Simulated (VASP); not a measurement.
ZnGeP2 (chalcopyrite) is relaxed at rising pressure, each step from the one before. Symmetry mostly holds the structure type, and other phases were not tried. The k-mesh is the same at every pressure.

Data:

Space group I-42d (No. 122); a = b = 5.505 Å, c = 10.832 Å, α = β = γ = 90.00°

```json
[
 {"atom": "Zn", "site": "4a", "symmetry": "-4..", "x": "0.0000", "y": "0.0000", "z": "0.0000"},
 {"atom": "Ge", "site": "4b", "symmetry": "-4..", "x": "0.0000", "y": "0.0000", "z": "0.5000"},
 {"atom": "P", "site": "8d", "symmetry": ".2.", "x": "0.2540", "y": "0.2500", "z": "0.1250"}
]
```
(The calculation used a cell of 8 atoms; values per cell refer to that cell.)

Method: PBE GGA, VASP's PBE PAW potentials (set 64) (plane waves; VASP). Run with 500 eV cut-off, 6×6×6 Γ-centred mesh, Gaussian smearing of 0.050 eV, potentials Zn Ge_d P.

```csv
P (GPa),V (Å³/atom),H − H(0) (eV/atom),space group,gap on the mesh (eV),k-mesh
0,20.51,0.000,I-42d,1.15,6×6×6
5,19.30,0.621,I-42d,1.21,6×6×6
10,18.45,1.210,I-42d,1.15,6×6×6
20,17.14,2.318,I-42d,1.01,6×6×6
30,16.17,3.357,I-42d,0.84,6×6×6
45,15.11,4.819,I-42d,0.63,6×6×6
```
